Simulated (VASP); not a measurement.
# PN (Cmmm) in VASP: single point with PBE

Aim: the single point of PN with PBE.

All numbers are computed with VASP 6.6.1; they aren't measurements. Logs are shortened: lines on timing, memory, paths and dates and some standing lists are left out, and cuts for length are marked.

## (1) The crystal as given

Symmetry: Cmmm, No. 65, orthorhombic system. Conventional cell: a = 2.679 Å, b = 8.783 Å, c = 2.787 Å, α = 90.00°, β = 90.00°, γ = 90.00°. P (site symmetry m2m) has 2 P at 1.65 Å and 2 N at 1.65 Å as nearest neighbours. Around N (site symmetry m2m) lie 1 N at 1.65 Å and 2 P at 1.65 Å.

The cell was built by a generator and needn't be a form met in nature.

## (2) Single point, PBE

File INCAR:

```
  PREC = Accurate
  ENCUT = 520
  EDIFF = 1E-7
  ISMEAR = 0
  SIGMA = 0.1
  LREAL = False
  LASPH = True
  NELM = 60
  ALGO = Normal
  ISIF = 2
  LWAVE = False
  LCHARG = False
  GGA = PE
  NBANDS = 18
```

File KPOINTS:

```
regular mesh
0
Gamma
  6 6 6
```

File POSCAR:

```
PN
1.0
    1.3396219000     -4.3915291500      0.0000000000
    1.3396219000      4.3915291500      0.0000000000
    0.0000000000      0.0000000000      2.7867909100
P N
2 2
Direct
    0.1949989000      0.8050011000      0.0000000000
    0.8050011000      0.1949989000      0.0000000000
    0.0940261200      0.9059738800      0.5000000000
    0.9059738800      0.0940261200      0.5000000000
```

Potentials or basis: VASP PAW PBE potentials, release 64 (P, N).

On the command line:

```sh
$ cat potpaw_PBE.64/P/POTCAR potpaw_PBE.64/N/POTCAR > POTCAR
$ mpirun -np 1 vasp_std > vasp.out
```

OUTCAR:

```text
PREC = Accurate
   ENCUT = 520
   EDIFF = 1E-7
   ISMEAR = 0
   LREAL = False
   LASPH = True
   NELM = 60
   ISIF = 2
   GGA = PE

 ion  position               nearest neighbor table
   1  0.195  0.805  0.000-   2 1.65   2 1.65   3 1.65   3 1.65
   2  0.805  0.195  0.000-   1 1.65   1 1.65   4 1.65   4 1.65
   3  0.094  0.906  0.500-   4 1.65   1 1.65   1 1.65
   4  0.906  0.094  0.500-   3 1.65   2 1.65   2 1.65

  LATTYP: Found a base centered orthorhombic cell.
 ALAT       =     2.6792438000
 B/A-ratio  =     3.2781855462
 C/A-ratio  =     1.0401408450

  Lattice vectors:

 A1 = (   1.3396219000,  -4.3915291500,   0.0000000000)
 A2 = (   1.3396219000,   4.3915291500,   0.0000000000)
 A3 = (   0.0000000000,   0.0000000000,   2.7867909100)

Analysis of symmetry for initial positions (statically):
=====================================================================
 Subroutine PRICEL returns:
 Original cell was already a primitive cell.

 Routine SETGRP: Setting up the symmetry group for a
 base centered orthorhombic supercell.

 Subroutine GETGRP returns: Found  8 space group operations
 (whereof  8 operations were pure point group operations)
 out of a pool of  8 trial point group operations.

The static configuration has the point symmetry D_2h.

Analysis of symmetry for dynamics (positions and initial velocities):
=====================================================================
 Subroutine PRICEL returns:
 Original cell was already a primitive cell.

 Routine SETGRP: Setting up the symmetry group for a
 base centered orthorhombic supercell.

 Subroutine GETGRP returns: Found  8 space group operations
 (whereof  8 operations were pure point group operations)
 out of a pool of  8 trial point group operations.

The dynamic configuration has the point symmetry D_2h.

 Subroutine INISYM returns: Found  8 space group operations
 (whereof  8 operations are pure point group operations),
 and found     1 'primitive' translations

----------------------------------------------------------------------------------------

                                     Primitive cell

  volume of cell :      32.7893

  direct lattice vectors                    reciprocal lattice vectors
     1.339621900 -4.391529150  0.000000000     0.373239643 -0.113855558  0.000000000
     1.339621900  4.391529150  0.000000000     0.373239643  0.113855558  0.000000000
     0.000000000  0.000000000  2.786790910     0.000000000  0.000000000  0.358835676

  length of vectors
     4.591308649  4.591308649  2.786790910     0.390219066  0.390219066  0.358835676

  position of ions in fractional coordinates (direct lattice)
     0.194998900  0.805001100  0.000000000
     0.805001100  0.194998900  0.000000000
     0.094026120  0.905973880  0.500000000
     0.905973880  0.094026120  0.500000000

  ion indices of the primitive-cell ions
   primitive index   ion index
                 1           1
                 2           2
                 3           3
                 4           4

----------------------------------------------------------------------------------------

 KPOINTS: regular mesh

Automatic generation of k-mesh.
 Grid dimensions read from file:
 generate k-points for:    6    6    6

 Generating k-lattice:

  Cartesian coordinates                     Fractional coordinates (reciprocal lattice)
     0.062206607 -0.018975926  0.000000000     0.166666667  0.000000000  0.000000000
     0.062206607  0.018975926  0.000000000     0.000000000  0.166666667  0.000000000
     0.000000000  0.000000000  0.059805946     0.000000000  0.000000000  0.166666667

  Length of vectors
     0.065036511  0.065036511  0.059805946

  Shift w.r.t. Gamma in fractional coordinates (k-lattice)
     0.000000000  0.000000000  0.000000000

 Subroutine IBZKPT returns following result:
 ===========================================

 Found     52 irreducible k-points:

 Following reciprocal coordinates:
            Coordinates               Weight
  0.000000  0.000000  0.000000      1.000000
  0.166667  0.000000  0.000000      4.000000
  0.333333  0.000000  0.000000      4.000000
  0.500000  0.000000  0.000000      2.000000
  0.166667  0.166667  0.000000      2.000000
  0.333333  0.166667  0.000000      4.000000
[... 16 lines left out ...]
  0.333333  0.333333  0.166667      4.000000
  0.500000  0.333333  0.166667      8.000000
 [... further k-points ...]
   k-points           NKPTS =     52   k-points in BZ     NKDIM =     52   number of bands    NBANDS=     18
   number of dos      NEDOS =    301   number of ions     NIONS =      4
   total plane-waves  NPLWV =  31104
   dimension x,y,z NGX =    36 NGY =   36 NGZ =   24
   dimension x,y,z NGXF=    72 NGYF=   72 NGZF=   48
   ions per type =               2   2
   NGX,Y,Z   is equivalent  to a cutoff of  13.04, 13.04, 14.32 a.u.
   NGXF,Y,Z  is equivalent  to a cutoff of  26.07, 26.07, 28.63 a.u.
 SYSTEM =  unknown system
   PREC   = accura    normal or accurate (medium, high low for compatibility)
   ISTART =      0    job   : 0-new  1-cont  2-samecut
   ICHARG =      2    charge: 1-file 2-atom 10-const
   ISPIN  =      1    spin polarized calculation?
   LNONCOLLINEAR =      F non collinear calculations
   LSORBIT =      F    spin-orbit coupling
   LASPH  =      T    aspherical Exc in radial PAW
   ENCUT  =  520.0 eV  38.22 Ry    6.18 a.u.   8.54  8.54  5.18*2*pi/ulx,y,z
   NELM   =     60;   NELMIN=  2; NELMDL= -5     # of ELM steps
   EDIFF  = 0.1E-06   stopping-criterion for ELM
   LREAL  =      F    real-space projection
   EDIFFG = 0.1E-05   stopping-criterion for IOM
   NSW    =      0    number of steps for IOM
   IBRION =     -1    ionic relax: 0-MD 1-quasi-New 2-CG
   NFREE  =      0    steps in history (QN), initial steepest desc. (CG)
   ISIF   =      2    stress and relaxation
   ISYM   =      2    0-nonsym 1-usesym 2-fastsym
   POTIM  = 0.5000    time-step for ionic-motion
   TEBEG  =    0.0;   TEEND  =   0.0 temperature during run
   PSTRESS=    0.0 pullay stress
   NELECT =      20.0000    total number of electrons
   NUPDOWN=      -1.0000    fix difference up-down
   EMIN   =  10.00;   EMAX   =-10.00  energy-range for DOS
   EFERMI =   0.00;   METHOD = LEGACY
   ISMEAR =     0;   SIGMA  =   0.10  broadening in eV -4-tet -1-fermi 0-gaus
   EFERMI_NEDOS =   21; number of points for ismear=-14 and -15
   IALGO  =     38    algorithm
   IMIX   =      4    mixing-type and parameters
     AMIX     =   0.40;   BMIX     =  1.00
     AMIX_MAG =   1.60;   BMIX_MAG =  1.00
  volume/ion in A,a.u.               =       8.20        55.32
  Fermi-wavevector in a.u.,A,eV,Ry     =   1.388377  2.623652 26.226458  1.927590
  Thomas-Fermi vector in A             =   2.512509
   LORBIT       =      0    0 simple, 1 ext, 2 COOP (PROOUT), +10 PAW based schemes
   GGA     = PE    functional components
   LHFCALC =     F    Hartree Fock is set to
   AEXX    =    0.0000 exact exchange contribution
   IVDW    =     0    specifies the selected vdW correction
   LEPSILON=     F    determine dielectric tensor
   LRPA    =     F    only Hartree local field effects (RPA)
 non-spin polarized calculation
 Gauss-broadening in eV      SIGMA  =   0.10
  energy-cutoff  :      520.00
  volume of cell :       32.79
 maximum number of plane-waves:       896
 NGX is ok and might be reduce to    36
   NGX = 17   NGY = 17   NGZ = 11

 number of electron      20.0000003 magnetization

 Free energy of the ion-electron system (eV)
  ---------------------------------------------------
  ext. energy  EPLUGINS =         0.00000000
  ---------------------------------------------------
  free energy    TOTEN  =       -14.89998779 eV

  energy without entropy =      -14.89465284  energy(sigma->0) =      -14.89732031

 E-fermi :  12.7507     XC(G=0): -12.4709

 val. band max:       12.7381505938   @ k =   0.0000   0.0000   0.1667
 cond. band min:      12.7527369138   @ k =   0.1667   0.0000   0.1667
 fundamental gap:      0.0145863200
 Fermi energy:        12.7507290690

 k-point     1 :       0.0000    0.0000    0.0000
  band No.  band energies     occupation
      1     -11.0436      2.00000
      2      -5.9367      2.00000
      3      -3.3694      2.00000
      4       3.3337      2.00000
      5       5.5978      2.00000
      6       6.0002      2.00000
[... 10 lines left out ...]
     17      23.8810      0.00000
     18      24.2054      0.00000

 k-point     2 :       0.1667    0.0000    0.0000
  band No.  band energies     occupation
      1     -10.5961      2.00000
      2      -6.0057      2.00000
      3      -2.8595      2.00000
      4       3.2883      2.00000
      5       3.6095      2.00000
      6       5.2876      2.00000
[... 10 lines left out ...]
     17      23.0374      0.00000
     18      24.9431      0.00000

 k-point     3 :       0.3333    0.0000    0.0000
  band No.  band energies     occupation
      1      -9.3729      2.00000
      2      -6.2316      2.00000
      3      -2.0179      2.00000
      4       0.3077      2.00000
      5       4.2853      2.00000
      6       4.4757      2.00000
[... 10 lines left out ...]
     17      23.9145      0.00000
     18      24.8157      0.00000

 k-point     4 :       0.5000    0.0000    0.0000
  band No.  band energies     occupation
      1      -8.2399      2.00000
      2      -6.7734      2.00000
      3      -1.9945      2.00000
      4      -0.5396      2.00000
      5       4.3238      2.00000
      6       4.7552      2.00000
[... 375 lines left out ...]
      4       1.6438      2.00000
      5       3.8164      2.00000
      6       5.9965      2.00000
[... 10 lines left out ...]
     17      23.1510      0.00000
     18      25.7584      0.00000

 k-point    23 :       0.3333    0.3333    0.1667
  band No.  band energies     occupation
      1      -8.0769      2.00000
      2      -7.5410      2.00000
      3      -0.2085      2.00000
      4      -0.0928      2.00000
      5       3.0881      2.00000
      6       4.1029      2.00000
[... 10 lines left out ...]
     17      23.1998      0.00000
     18      25.3749      0.00000

 k-point    24 :       0.5000    0.3333    0.1667
  band No.  band energies     occupation
      1      -9.4527      2.00000
      2      -7.7305      2.00000
      3      -0.6639      2.00000
      4       2.7668      2.00000
      5       2.8976      2.00000
      6       3.6810      2.00000
[... 10 lines left out ...]
     17      22.8933      0.00000
     18      24.6253      0.00000

 [... further k-points ...]

------------------------ aborting loop because EDIFF is reached ----------------------------------------

  FORCE on cell =-STRESS in cart. coord.  units (eV):
  Direction    XX          YY          ZZ          XY          YZ          ZX
  --------------------------------------------------------------------------------------
  -------------------------------------------------------------------------------------
  Total       57.7309264     37.7101668      3.4031223     -0.0000000      0.0000000      0.0000000
  in kB     2820.8936905   1842.6236704    166.2860237     -0.0000000      0.0000000      0.0000000
  external PRESSURE =    1609.9344615 kB  Pullay stress =       0.0000000 kB

 VOLUME and BASIS-vectors are now :
 -----------------------------------------------------------------------------
  energy-cutoff  :      520.00
  volume of cell :       32.79
      direct lattice vectors                 reciprocal lattice vectors
     1.339621900 -4.391529150  0.000000000     0.373239643 -0.113855558  0.000000000
     1.339621900  4.391529150  0.000000000     0.373239643  0.113855558  0.000000000
     0.000000000  0.000000000  2.786790910     0.000000000  0.000000000  0.358835676

 POSITION                                       TOTAL-FORCE (eV/Angst)
 -----------------------------------------------------------------------------------
      1.33962      2.67884      0.00000         0.000000     23.644757     -0.000000
      1.33962     -2.67884      0.00000         0.000000    -23.644757     -0.000000
      1.33962      3.56569      1.39340         0.000000      0.115124      0.000000
      1.33962     -3.56569      1.39340         0.000000     -0.115124     -0.000000
 -----------------------------------------------------------------------------------
    total drift:                                0.000000      0.000000      0.000000

  FREE ENERGIE OF THE ION-ELECTRON SYSTEM (eV)
  ---------------------------------------------------
  free  energy   TOTEN  =       -14.8999877916 eV

  energy  without entropy=      -14.8946528367  energy(sigma->0) =      -14.89732031
```

It took 27 s on 1 thread of Intel Xeon Platinum 8488C (Sapphire Rapids), shared host; peak memory 0.18 GiB.

What came out:

```yaml
Free_energy: -14.9000 eV
Pressure: 161.0 GPa
Largest_force: 23.645 eV/Å
Band_gap_on_the_k_mesh: none (metal or under the smearing width)
```

Forces in eV/Å, atoms in the order of the input:
```
P     0.000  23.645   0.000
P     0.000 -23.645   0.000
N     0.000   0.115   0.000
N     0.000  -0.115   0.000
```

Caveat: the k mesh is coarse (spacing up to 0.41 Å⁻¹), so the values aren't converged; the pressure on the cell as given is tens of GPa; forces of over 1 eV/Å show positions far from the minimum, so gaps and moduli don't describe the material at rest.
